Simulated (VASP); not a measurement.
Data:

```
Ba
1.0
   -2.47282     2.47282     2.47282
    2.47282    -2.47282     2.47282
    2.47282     2.47282    -2.47282
Ba
1
Direct
  0.00000   0.00000   0.00000
```

These are SCAN meta-GGA, VASP's PBE PAW potentials (set 64) (plane waves; VASP) values and carry that method's errors. Settings: 520 eV cut-off, 10×10×10 Γ-centred mesh, first-order Methfessel-Paxton smearing of 0.10 eV, potentials Ba_sv.

Q: The job: Ba (bcc), 1 atom, SCAN, static run, 520 eV, 10×10×10 Γ-centred mesh. Roughly how much core time does it take on a busy server core?

A: About 4 core-minutes (one run on a shared machine, a rough figure). It had 47 irreducible k-points, 9 bands, up to 1645 plane waves and 38 electronic steps.

The compound is Ba in the bcc structure. This cell is one point of a volume scan, at 0.94 of the reference volume.
